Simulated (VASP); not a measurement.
Computed with PBEsol GGA with spin-orbit coupling, VASP's PBE PAW potentials (set 64) (plane waves; VASP 6.6.1).

VASP ran on this input.

**INCAR**
```
# general
SYSTEM    =Al2Cu
PREC      =Accurate
ENCUT     =400
LREAL     =F
LASPH     =T

# electronic loop
EDIFF     =1E-6
NELM      =100
ALGO      =Normal
LMAXMIX   =4

# smearing
ISMEAR    =0
SIGMA     =0.05

# functional
GGA       =PS
GGA_COMPAT=F

# spin
MAGMOM    =18*0
LSORBIT   =T

# output
LWAVE     =F
LCHARG    =F
```

### KPOINTS_OPT
```
k-points along high-symmetry lines
6
Line-mode
Reciprocal
  0.000000   0.000000   0.000000 ! GAMMA
  0.000000   0.000000   0.500000 ! X

  0.000000   0.000000   0.500000 ! X
 -0.500000   0.500000   0.500000 ! M

 -0.500000   0.500000   0.500000 ! M
  0.000000   0.000000   0.000000 ! GAMMA

  0.000000   0.000000   0.000000 ! GAMMA
  0.411860   0.411860  -0.411860 ! Z

 -0.411860   0.588140   0.411860 ! Z_0
 -0.500000   0.500000   0.500000 ! M

  0.000000   0.000000   0.500000 ! X
  0.250000   0.250000   0.250000 ! P

  0.250000   0.250000   0.250000 ! P
  0.000000   0.500000   0.000000 ! N

  0.000000   0.500000   0.000000 ! N
  0.000000   0.000000   0.000000 ! GAMMA
```

File KPOINTS:
```
Automatic mesh
0
Gamma
7 7 7
0 0 0
```

File POSCAR:
```
Al2Cu
4.8824820
 -0.6168054322   0.6168054322   0.4889805113
  0.6168054322  -0.6168054322   0.4889805113
  0.6168054322   0.6168054322  -0.4889805113
Al Cu
4 2
Direct
  0.6581036239   0.1581036239   0.8162072476
  0.1581036239   0.3418963761   0.5000000000
  0.8418963761   0.6581036239   0.5000000000
  0.3418963761   0.8418963761   0.1837927524
  0.7500000000   0.7500000000   0.0000000000
  0.2500000000   0.2500000000   0.0000000000
```

POTCAR, in this order: Al Cu (PBE.64 set). Program: vasp_ncl.

### Question
What will the output report for the number of irreducible k-points (NKPTS), number of bands (NBANDS), largest plane-wave count, number of space-group operations, FFT grid (NGX, NGY, NGZ)?

### Answer

```yaml
number of irreducible k-points (NKPTS): 40
number of bands (NBANDS): 42
largest_plane_wave_count: 3184
number_of_space_group_operations: 16
FFT grid (NGX, NGY, NGZ): 32 × 32 × 32
```

The compound is Al2Cu in the sg140 structure. It was relaxed first.
